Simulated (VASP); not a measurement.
Level of theory: PBE GGA, VASP's PBE PAW potentials (set 64) (plane waves; VASP).

VASP input:

**POSCAR**
```
CdSe
1
    0.0000000000     3.1053130957     3.1053130957
    3.1053130957     0.0000000000     3.1053130957
    3.1053130957     3.1053130957     0.0000000000
Cd Se
1 1
Direct
  1.0000000000   0.0000000000   0.0000000000
  0.2500000000   0.2500000000   0.2500000000
```

INCAR:
```
# general
SYSTEM  = CdSe
PREC    = Accurate
ENCUT   = 500   # plane-wave cut-off (eV)
LREAL   = .False.   # projection in real space or not
LASPH   = .True.

# electronic loop
EDIFF   = 1E-6
NELM    = 100   # most electronic steps
ALGO    = Normal
LMAXMIX = 4

# smearing
ISMEAR  = 0   # Gaussian
SIGMA   = 0.05

# functional
GGA     = PE

# ions
IBRION  = 2
NSW     = 40   # most ionic steps
ISIF    = 3
EDIFFG  = -0.02   # ionic stop

# output
LWAVE   = .False.
LCHARG  = .False.
```

### KPOINTS
```
Automatic mesh
0
Gamma
7 7 7
0 0 0
```

POTCAR, in this order: Cd Se (PBE.64 set). Program: vasp_std.

Output of the run:

**OUTCAR**
```
 ion  position               nearest neighbor table
   1  0.000  0.000  0.000-   2 2.69   2 2.69   2 2.69   2 2.69
   2  0.250  0.250  0.250-   1 2.69   1 2.69   1 2.69   1 2.69
  LATTYP: Found a face centered cubic cell.
 ALAT       =     6.2106261914
 Subroutine PRICEL returns:
 Original cell was already a primitive cell.
 Subroutine GETGRP returns: Found 24 space group operations
The static configuration has the point symmetry T_d .
The dynamic configuration has the point symmetry T_d .
 Subroutine INISYM returns: Found 24 space group operations
 Subroutine IBZKPT returns following result:
 Found     20 irreducible k-points:

 Following reciprocal coordinates:
            Coordinates               Weight
  0.000000  0.000000  0.000000      1.000000
  0.142857  0.000000  0.000000      8.000000
  0.285714  0.000000  0.000000      8.000000
  0.428571  0.000000  0.000000      8.000000
  0.142857  0.142857  0.000000      6.000000
  0.285714  0.142857  0.000000     24.000000
  0.428571  0.142857  0.000000     24.000000
 -0.428571  0.142857  0.000000     24.000000
 -0.285714  0.142857  0.000000     24.000000
 -0.142857  0.142857  0.000000     12.000000
  0.285714  0.285714  0.000000      6.000000
  0.428571  0.285714  0.000000     24.000000
 -0.428571  0.285714  0.000000     24.000000
 -0.285714  0.285714  0.000000     12.000000
  0.428571  0.428571  0.000000      6.000000
 -0.428571  0.428571  0.000000     12.000000
  0.428571  0.285714  0.142857     24.000000
 -0.428571  0.285714  0.142857     48.000000
 -0.428571  0.428571  0.142857     24.000000
 -0.285714  0.428571  0.142857     24.000000
   k-points           NKPTS =     20   k-points in BZ     NKDIM =     20   number of bands    NBANDS=     13
   number of dos      NEDOS =    301   number of ions     NIONS =      2
   total plane-waves  NPLWV =  32768
   dimension x,y,z NGX =    32 NGY =   32 NGZ =   32
   dimension x,y,z NGXF=    64 NGYF=   64 NGZF=   64
   ions per type =               1   1
   PREC   = accura    normal or accurate (medium, high low for compatibility)
   ISTART =      0    job   : 0-new  1-cont  2-samecut
   ICHARG =      2    charge: 1-file 2-atom 10-const
   ISPIN  =      1    spin polarized calculation?
   LNONCOLLINEAR =      F non collinear calculations
   LSORBIT =      F    spin-orbit coupling
   INIWAV =      1    electr: 0-lowe 1-rand  2-diag
   ENCUT  =  500.0 eV  36.75 Ry    6.06 a.u.   8.01  8.01  8.01*2*pi/ulx,y,z
   NELM   =    100;   NELMIN=  2; NELMDL= -5     # of ELM steps
   EDIFF  = 0.1E-05   stopping-criterion for ELM
   LREAL  =      F    real-space projection
   NLSPLINE    = F    spline interpolate recip. space projectors
   LMAXMIX     =    4 max onsite mixed and CHGCAR
   VOSKOWN=      0    Vosko Wilk Nusair interpolation
   EDIFFG = -.2E-01   stopping-criterion for IOM
   NSW    =     40    number of steps for IOM
   NBLOCK =      1;   KBLOCK =     40    inner block; outer block
   IBRION =      2    ionic relax: 0-MD 1-quasi-New 2-CG
   NFREE  =      1    steps in history (QN), initial steepest desc. (CG)
   ISIF   =      3    stress and relaxation
   ISYM   =      2    0-nonsym 1-usesym 2-fastsym
   TEIN   =    0.0    initial temperature
   TEBEG  =    0.0;   TEEND  =   0.0 temperature during run
   SMASS  =  -3.00    Nose mass-parameter (am)
   PSTRESS=    0.0 pullay stress
   NELECT =      18.0000    total number of electrons
   EFERMI =   0.00;   METHOD = LEGACY
   ISMEAR =     0;   SIGMA  =   0.05  broadening in eV -4-tet -1-fermi 0-gaus
   IALGO  =     38    algorithm
   LDIAG  =      T    sub-space diagonalisation (order eigenvalues)
   IMIX   =      4    mixing-type and parameters
     AMIX     =   0.40;   BMIX     =  1.00
     AMIX_MAG =   1.60;   BMIX_MAG =  1.00
...
```

### OSZICAR
```
       N       E                     dE             d eps       ncg     rms          rms(c)
DAV:   1     0.104975358963E+03    0.10498E+03   -0.86658E+03   536   0.119E+03
DAV:   2    -0.106029091568E+01   -0.10604E+03   -0.10202E+03   600   0.280E+02
DAV:   3    -0.585745343697E+01   -0.47972E+01   -0.47780E+01   610   0.618E+01
DAV:   4    -0.588489707139E+01   -0.27444E-01   -0.27437E-01   565   0.460E+00
DAV:   5    -0.588505919312E+01   -0.16212E-03   -0.16212E-03   610   0.335E-01    0.569E+00
DAV:   6    -0.551740743185E+01    0.36765E+00   -0.70105E-01   659   0.105E+01    0.452E+00
DAV:   7    -0.549736883759E+01    0.20039E-01   -0.15625E-01   570   0.297E+00    0.201E+00
DAV:   8    -0.549818601445E+01   -0.81718E-03   -0.13501E-02   545   0.169E+00    0.235E-01
DAV:   9    -0.549835681330E+01   -0.17080E-03   -0.19186E-03   605   0.627E-01    0.478E-02
DAV:  10    -0.549843374775E+01   -0.76934E-04   -0.22039E-04   550   0.210E-01    0.463E-02
DAV:  11    -0.549848324403E+01   -0.49496E-04   -0.88700E-05   535   0.731E-02    0.151E-02
DAV:  12    -0.549848180018E+01    0.14438E-05   -0.73203E-06   613   0.376E-02    0.466E-03
DAV:  13    -0.549848257358E+01   -0.77340E-06   -0.24683E-06   522   0.110E-02
   1 F= -.54984826E+01 E0= -.54984826E+01  d E =-.549848E+01
```

OUTCAR:
```
------------------------ aborting loop because EDIFF is reached ----------------------------------------
  FORCE on cell =-STRESS in cart. coord.  units (eV):
  Direction    XX          YY          ZZ          XY          YZ          ZX
  --------------------------------------------------------------------------------------
  Total       -0.0285660     -0.0285660     -0.0285660      0.0000000      0.0000000      0.0000000
  in kB       -0.7642130     -0.7642130     -0.7642130      0.0000000      0.0000000      0.0000000
  external PRESSURE =      -0.7642130 kB  Pullay stress =       0.0000000 kB
  volume of cell :       59.89
      direct lattice vectors                 reciprocal lattice vectors
     0.000000000  3.105313096  3.105313096    -0.161014360  0.161014360  0.161014360
     3.105313096  0.000000000  3.105313096     0.161014360 -0.161014360  0.161014360
     3.105313096  3.105313096  0.000000000     0.161014360  0.161014360 -0.161014360
  FREE ENERGIE OF THE ION-ELECTRON SYSTEM (eV)
  ---------------------------------------------------
  free  energy   TOTEN  =        -5.4984825736 eV

  energy  without entropy=       -5.4984825736  energy(sigma->0) =       -5.49848257

 reached required accuracy - stopping structural energy minimisation
```
(Selected blocks of OUTCAR.)

The compound is CdSe in the zinc blende structure, whereas wurtzite is the usual form. It was relaxed first, which changed the volume by +8 %.
